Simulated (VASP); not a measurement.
Calculation: PBE GGA, VASP's PBE PAW potentials (set 64) (plane waves; VASP).

The input files of a VASP run:

KPOINTS:
```
Regular mesh
0
Gamma
  8 8 4
```

### INCAR
```
SYSTEM = ZrSe2
PREC = Accurate; ENCUT = 480; LREAL = .FALSE.
LASPH = .TRUE.
EDIFF = 1E-7; NELM = 100; ALGO = Normal
LMAXMIX = 4
ISMEAR = 0; SIGMA = 0.05
GGA = PE
ISIF = 2
LWAVE = .FALSE.; LCHARG = .FALSE.
```

**POSCAR**
```
ZrSe2
3.8027980
  0.5000000200  -0.8660254997   0.0000000000
  0.5000000200   0.8660254997   0.0000000000
  0.0000000000   0.0000000000   1.6978517998
Zr Se
1 2
Direct
  0.0000000000   0.0000000000   0.0000000000
  0.3333330000   0.6666670000   0.2350660435
  0.6666670000   0.3333330000   0.7649339565
```

POTCAR, in this order: Zr_sv Se (PBE.64 set). Program: vasp_std.

The resulting files:

### OSZICAR
```
       N       E                     dE             d eps       ncg     rms          rms(c)
DAV:   1     0.167427613346E+03    0.16743E+03   -0.11107E+04  1120   0.127E+03
DAV:   2    -0.117111116979E+02   -0.17914E+03   -0.17698E+03  1488   0.294E+02
DAV:   3    -0.208688086807E+02   -0.91577E+01   -0.91392E+01  1968   0.633E+01
DAV:   4    -0.211647077157E+02   -0.29590E+00   -0.29586E+00  1496   0.867E+00
DAV:   5    -0.211690523027E+02   -0.43446E-02   -0.43445E-02  1792   0.967E-01    0.142E+01
DAV:   6    -0.196033708067E+02    0.15657E+01   -0.70866E+00  1240   0.144E+01    0.575E+00
DAV:   7    -0.195521342278E+02    0.51237E-01   -0.47443E-01  1672   0.413E+00    0.259E+00
DAV:   8    -0.195524451799E+02   -0.31095E-03   -0.79586E-02  1464   0.183E+00    0.496E-01
DAV:   9    -0.195538009337E+02   -0.13558E-02   -0.81147E-03  1560   0.665E-01    0.224E-01
DAV:  10    -0.195540872024E+02   -0.28627E-03   -0.10350E-03  1592   0.257E-01    0.673E-02
DAV:  11    -0.195541091036E+02   -0.21901E-04   -0.53699E-05  1504   0.533E-02    0.240E-02
DAV:  12    -0.195541287983E+02   -0.19695E-04   -0.36569E-05  1288   0.385E-02    0.830E-03
DAV:  13    -0.195541318798E+02   -0.30815E-05   -0.35638E-06  1560   0.116E-02    0.251E-03
DAV:  14    -0.195541320527E+02   -0.17289E-06   -0.39716E-07  1472   0.406E-03    0.542E-04
DAV:  15    -0.195541320496E+02    0.30902E-08   -0.55889E-08  1040   0.157E-03
   1 F= -.19554132E+02 E0= -.19554132E+02  d E =-.133088E-14
```

File OUTCAR:
```
------------------------ aborting loop because EDIFF is reached ----------------------------------------
  FORCE on cell =-STRESS in cart. coord.  units (eV):
  Direction    XX          YY          ZZ          XY          YZ          ZX
  --------------------------------------------------------------------------------------
  Total        1.1678037      1.1678039      2.0915313      0.0000000     -0.0000000      0.0000000
  in kB       23.1387657     23.1387690     41.4414267      0.0000000     -0.0000000      0.0000000
  external PRESSURE =      29.2396538 kB  Pullay stress =       0.0000000 kB
  volume of cell :       80.86
      direct lattice vectors                 reciprocal lattice vectors
     1.901399076 -3.293320038  0.000000000     0.262964259 -0.151822475  0.000000000
     1.901399076  3.293320038  0.000000000     0.262964259  0.151822475  0.000000000
     0.000000000  0.000000000  6.456587428     0.000000000  0.000000000  0.154880579
  FREE ENERGIE OF THE ION-ELECTRON SYSTEM (eV)
  ---------------------------------------------------
  free  energy   TOTEN  =       -19.5541320496 eV

  energy  without entropy=      -19.5541320496  energy(sigma->0) =      -19.55413205
```
(Selected blocks of OUTCAR.)

Without a dispersion term in the relaxation, distances and binding between the weakly bound layers, chains or molecules are unreliable, and so is what depends on them.

The compound is ZrSe2 in the 1T layered structure. This cell was strained or had an atom moved on purpose.
